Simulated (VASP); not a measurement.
# Cs3GaF6 (Fm-3m) in VASP: further runs, part 2 of 2

VASP 6.6.1. Earlier steps stand in the parts before.

## (3) Relaxation of cell and atoms, PBEsol, target pressure 5 GPa, at which the enthalpy is minimised

This run uses another cell than the first one, of 18.75 Å³/atom.

The input, INCAR:

```
SYSTEM = Cs3GaF6
  PREC = Accurate
  ENCUT = 600
  EDIFF = 1E-6
  ISMEAR = 1
  SIGMA = 0.0215
  LREAL = .FALSE.
  LASPH = .TRUE.
  NELM = 80
  ALGO = Normal
  ISIF = 3
  LWAVE = .FALSE.
  LCHARG = .FALSE.
  GGA = PS
  IBRION = 2
  NSW = 60
  EDIFFG = -0.03
  PSTRESS = 50.0
```

The input, KPOINTS:

```
Automatic mesh
0
G
  5 5 5
  0 0 0
```

The input, POSCAR:

```
Cs3GaF6
1.0
    0.0000000000      4.5429660000      4.5429660000
    4.5429660000      0.0000000000      4.5429660000
    4.5429660000      4.5429660000      0.0000000000
Cs Ga F
3 1 6
Direct
    0.2500000000      0.2500000000      0.2500000000
    0.7500000000      0.7500000000      0.7500000000
    0.0000000000      0.0000000000      0.0000000000
    0.5000000000      0.5000000000      0.5000000000
    0.7098000000      0.2902000000      0.2902000000
    0.2902000000      0.7098000000      0.2902000000
    0.2902000000      0.7098000000      0.7098000000
    0.7098000000      0.2902000000      0.7098000000
    0.2902000000      0.2902000000      0.7098000000
    0.7098000000      0.7098000000      0.2902000000
```

Potentials or basis: VASP PAW PBE potentials, release 64 (Cs_sv, Ga_d, F).

Run with:

```sh
$ cat potpaw_PBE.64/Cs_sv/POTCAR potpaw_PBE.64/Ga_d/POTCAR potpaw_PBE.64/F/POTCAR > POTCAR
$ mpirun -np 1 vasp_std > vasp.out
```

OUTCAR:

```text
SYSTEM = Cs3GaF6
   PREC = Accurate
   ENCUT = 600
   EDIFF = 1E-6
   ISMEAR = 1
   LREAL = .FALSE.
   LASPH = .TRUE.
   NELM = 80
   ISIF = 3
   GGA = PS
   IBRION = 2
   NSW = 60
   EDIFFG = -0.03
   PSTRESS = 50.0

 ion  position               nearest neighbor table
   1  0.250  0.250  0.250-
   2  0.750  0.750  0.750-
   3  0.000  0.000  0.000-
   4  0.500  0.500  0.500-   5 1.91   6 1.91   7 1.91   8 1.91   9 1.91  10 1.91
   5  0.710  0.290  0.290-   4 1.91
   6  0.290  0.710  0.290-   4 1.91
   7  0.290  0.710  0.710-   4 1.91
   8  0.710  0.290  0.710-   4 1.91
   9  0.290  0.290  0.710-   4 1.91
  10  0.710  0.710  0.290-   4 1.91

  LATTYP: Found a face centered cubic cell.
 ALAT       =     9.0859320000

  Lattice vectors:

 A1 = (   0.0000000000,   4.5429660000,   4.5429660000)
 A2 = (   4.5429660000,   0.0000000000,   4.5429660000)
 A3 = (   4.5429660000,   4.5429660000,   0.0000000000)

Analysis of symmetry for initial positions (statically):
=====================================================================
 Subroutine PRICEL returns:
 Original cell was already a primitive cell.

 Routine SETGRP: Setting up the symmetry group for a
 face centered cubic supercell.

 Subroutine GETGRP returns: Found 48 space group operations
 (whereof 48 operations were pure point group operations)
 out of a pool of 48 trial point group operations.

The static configuration has the point symmetry O_h .

Analysis of symmetry for dynamics (positions and initial velocities):
=====================================================================
 Subroutine PRICEL returns:
 Original cell was already a primitive cell.

 Routine SETGRP: Setting up the symmetry group for a
 face centered cubic supercell.

 Subroutine GETGRP returns: Found 48 space group operations
 (whereof 48 operations were pure point group operations)
 out of a pool of 48 trial point group operations.

The dynamic configuration has the point symmetry O_h .

 Subroutine INISYM returns: Found 48 space group operations
 (whereof 48 operations are pure point group operations),
 and found     1 'primitive' translations
[... 119 lines left out ...]
  Thomas-Fermi vector in A             =   2.376944
   LORBIT       =      0    0 simple, 1 ext, 2 COOP (PROOUT), +10 PAW based schemes
   GGA     = PS    functional components
   LHFCALC =     F    Hartree Fock is set to
   AEXX    =    0.0000 exact exchange contribution
   IVDW    =     0    specifies the selected vdW correction
   LEPSILON=     F    determine dielectric tensor
   LRPA    =     F    only Hartree local field effects (RPA)
 conjugate gradient relaxation of ions
 non-spin polarized calculation
 Methfessel and Paxton  Order N= 1 SIGMA  =   0.02
  energy-cutoff  :      600.00
  volume of cell :      187.52
 maximum number of plane-waves:      6275
 NGX is ok and might be reduce to    54
   NGX = 25   NGY = 25   NGZ = 25

--------------------------------------- Ionic step        1  -------------------------------------------

 number of electron      82.0000025 magnetization

 Free energy of the ion-electron system (eV)
  ---------------------------------------------------
  ext. energy  EPLUGINS =         0.00000000
  ---------------------------------------------------
  free energy    TOTEN  =       -45.62861999 eV

  energy without entropy =      -45.62895115  energy(sigma->0) =      -45.62873038

------------------------ aborting loop because EDIFF is reached ----------------------------------------

  FORCE on cell =-STRESS in cart. coord.  units (eV):
  Direction    XX          YY          ZZ          XY          YZ          ZX
  --------------------------------------------------------------------------------------
  -------------------------------------------------------------------------------------
  Total        3.9160791      3.9160791      3.9160791      0.0000000      0.0000000      0.0000000
  in kB       33.4590484     33.4590484     33.4590484      0.0000000      0.0000000      0.0000000
  external PRESSURE =     -16.5409516 kB  Pullay stress =      50.0000000 kB
[... 33 lines left out ...]
--------------------------------------- Ionic step        2  -------------------------------------------

 number of electron      82.0000033 magnetization

 E-fermi :  -0.8458     XC(G=0):  -9.6892

 val. band max:       -0.8629302034   @ k =  -0.4000   0.2000   0.0000
 cond. band min:       5.5375210215   @ k =   0.0000   0.0000   0.0000
 fundamental gap:      6.4004512249
 Fermi energy:        -0.8457540077

 k-point     1 :       0.0000    0.0000    0.0000
  band No.  band energies     occupation
      1     -21.5916      2.00000
      2     -20.8413      2.00000
      3     -20.8413      2.00000
      4     -20.8413      2.00000
      5     -20.7288      2.00000
      6     -20.7288      2.00000
[... 554 lines left out ...]
--------------------------------------- Ionic step        3  -------------------------------------------

 number of electron      82.0000041 magnetization

 Free energy of the ion-electron system (eV)
  ---------------------------------------------------
  ext. energy  EPLUGINS =         0.00000000
  ---------------------------------------------------
  free energy    TOTEN  =       -45.55615133 eV

  energy without entropy =      -45.55649184  energy(sigma->0) =      -45.55626484

 E-fermi :  -0.9318     XC(G=0):  -9.6377

 val. band max:       -0.9490607388   @ k =  -0.4000   0.2000   0.0000
 cond. band min:       5.3831266196   @ k =   0.0000   0.0000   0.0000
 fundamental gap:      6.3321873583
 Fermi energy:        -0.9318217662

 k-point     1 :       0.0000    0.0000    0.0000
  band No.  band energies     occupation
      1     -21.5939      2.00000
      2     -20.8730      2.00000
      3     -20.8730      2.00000
      4     -20.8730      2.00000
      5     -20.7636      2.00000
      6     -20.7636      2.00000
[... 550 lines left out ...]
  energy  without entropy=      -45.5564918395  energy(sigma->0) =      -45.55626484

  enthalpy is  TOTEN    =       -39.8083530606 eV   P V=        5.7477982734

 reached required accuracy - stopping structural energy minimisation
```

Run time: 13 min. Hardware: 1 thread of Intel Xeon 8259CL, shared host; peak memory 0.45 GiB.

What came out:

* Free energy: -45.5562 eV
* Relaxed volume: 18.42 Å³/atom
* Relaxed cell: a = 6.386 Å, b = 6.386 Å, c = 6.386 Å, α = 60.00°, β = 60.00°, γ = 60.00°
* Space group after relaxing (to 0.1 Å): Fm-3m (No. 225)
* Energy change on relaxing (the run minimises the enthalpy): +7.2 meV/atom
* Ionic steps: 3
* Pressure after relaxing: 5.0 GPa
* Largest force after relaxing: 0.007 eV/Å
* Band gap on the k mesh: 6.33 eV (least direct gap 6.76 eV)

Forces in eV/Å, atoms in the order of the input:
```
Cs   0.000  0.000  0.000
Cs   0.000  0.000  0.000
Cs   0.000  0.000  0.000
Ga   0.000  0.000  0.000
F    0.007  0.000  0.000
F    0.000  0.007  0.000
F   -0.007  0.000  0.000
F    0.000 -0.007  0.000
F    0.000  0.000  0.007
F    0.000  0.000 -0.007
```

Step by step:
```tsv
step	energy change (eV)	largest force (eV/Å)	pressure (GPa)	volume (Å³)
1	0.0000	0.3871	3.35	187.52
2	0.1413	0.2303	6.06	182.32
3	0.0725	0.0073	5.03	184.18
```

Final structure:
```
CELL_PARAMETERS angstrom
0.00000 4.51583 4.51583
4.51583 0.00000 4.51583
4.51583 4.51583 0.00000
ATOMIC_POSITIONS crystal
Cs 0.25000 0.25000 0.25000
Cs 0.75000 0.75000 0.75000
Cs 0.00000 0.00000 0.00000
Ga 0.50000 0.50000 0.50000
F 0.70849 0.29151 0.29151
F 0.29151 0.70849 0.29151
F 0.29151 0.70849 0.70849
F 0.70849 0.29151 0.70849
F 0.29151 0.29151 0.70849
F 0.70849 0.70849 0.29151
```

Levels at points of the mesh, in eV from the valence-band top:
| k point | band 37 | band 38 | band 39 | band 40 | band 41 | band 42 | band 43 | band 44 | band 45 | band 46 |
| --- | --- | --- | --- | --- | --- | --- | --- | --- | --- | --- |
| (0.00, 0.00, 0.00) | -0.66 | -0.66 | -0.43 | -0.43 | -0.43 | 6.33 | 7.50 | 7.50 | 8.94 | 8.94 |

Caveat: the cell is relaxed towards a set pressure, so the run minimises the enthalpy, not the energy; the PAW data sets were made with another functional, which shifts forces and pressure a little; spin-orbit coupling is left out, which moves the levels of the heavy elements; an odd mesh through Γ misses points on the zone boundary, where band edges can lie.
